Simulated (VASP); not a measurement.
These are PBEsol GGA, VASP's PBE PAW potentials (set 64) (plane waves; VASP) values and carry that method's errors.

VASP input:

File KPOINTS:
```
Automatic mesh
0
Gamma
1 1 1
0 0 0
```

INCAR:
```
! general
SYSTEM  = Zn atom
PREC    = Normal
ENCUT   = 520
LREAL   = .FALSE.
LASPH   = .TRUE.
ISYM    = 0

! electronic loop
EDIFF   = 1E-6
NELM    = 200
ALGO    = All
LMAXMIX = 4

! smearing
ISMEAR  = 0
SIGMA   = 0.01

! functional
GGA     = PS

! spin
ISPIN   = 2
MAGMOM  = 0
NUPDOWN = 0

! output
LWAVE   = .FALSE.
LCHARG  = .FALSE.
LORBIT  = 10
```

POSCAR:
```
Zn atom
1
   12.0000000000     0.0000000000     0.0000000000
    0.0000000000    12.5000000000     0.0000000000
    0.0000000000     0.0000000000    13.0000000000
Zn
1
Direct
  0.0000000000   0.0000000000   0.0000000000
```

POTCAR, in this order: Zn (PBE.64 set). Program: vasp_gam. Read from the step before: WAVECAR.

The resulting files:

### OSZICAR
```
       N       E                     dE             d eps       ncg     rms           ort
SDA:   1    -0.143001894455E-01   -0.14300E-01    0.00000E+00    10   0.627E-02   0.000E+00
CGA:   2    -0.152661334689E-01   -0.96594E-03   -0.96538E-03    10   0.174E-02  -0.563E-05
CGA:   3    -0.156300239939E-01   -0.36389E-03   -0.36394E-03    10   0.118E-03  -0.454E-05
CGA:   4    -0.156795132743E-01   -0.49489E-04   -0.49721E-04    10   0.326E-04  -0.947E-06
CGA:   5    -0.156926806269E-01   -0.13167E-04   -0.13048E-04    10   0.124E-04   0.618E-06
CGA:   6    -0.156951512763E-01   -0.24706E-05   -0.24731E-05    10   0.305E-05   0.545E-07
CGA:   7    -0.156960698994E-01   -0.91862E-06   -0.91695E-06    10   0.407E-06   0.269E-07
   1 F= -.15696070E-01 E0= -.15696070E-01  d E =-.380214E-20  mag=    -0.0000
```

OUTCAR:
```
------------------------ aborting loop because EDIFF is reached ----------------------------------------
  FORCE on cell =-STRESS in cart. coord.  units (eV):
  Direction    XX          YY          ZZ          XY          YZ          ZX
  --------------------------------------------------------------------------------------
  Total       -0.0050427      0.0043377     -0.0004633     -0.0000000     -0.0000000      0.0000000
  in kB       -0.0041432      0.0035640     -0.0003806     -0.0000000     -0.0000000      0.0000000
  external PRESSURE =      -0.0003200 kB  Pullay stress =       0.0000000 kB
  volume of cell :     1950.00
      direct lattice vectors                 reciprocal lattice vectors
    12.000000000  0.000000000  0.000000000     0.083333333  0.000000000  0.000000000
     0.000000000 12.500000000  0.000000000     0.000000000  0.080000000  0.000000000
     0.000000000  0.000000000 13.000000000     0.000000000  0.000000000  0.076923077
 POSITION                                       TOTAL-FORCE (eV/Angst)
 -----------------------------------------------------------------------------------
      0.00000      0.00000      0.00000        -0.000000     -0.000000      0.000000
 -----------------------------------------------------------------------------------
    total drift:                               -0.000000     -0.000000      0.000000
  FREE ENERGIE OF THE ION-ELECTRON SYSTEM (eV)
  ---------------------------------------------------
  free  energy   TOTEN  =        -0.0156960699 eV

  energy  without entropy=       -0.0156960699  energy(sigma->0) =       -0.01569607

 total charge

# of ion       s       p       d       tot
------------------------------------------
    1        0.885   0.000   9.740  10.625

 magnetization (x)

# of ion       s       p       d       tot
------------------------------------------
    1        0.000  -0.000   0.000   0.000
```
(Selected blocks of OUTCAR.)

The atom is in its closed-shell ground state, 3d10 4s2.

The cell is a free atom in a box.
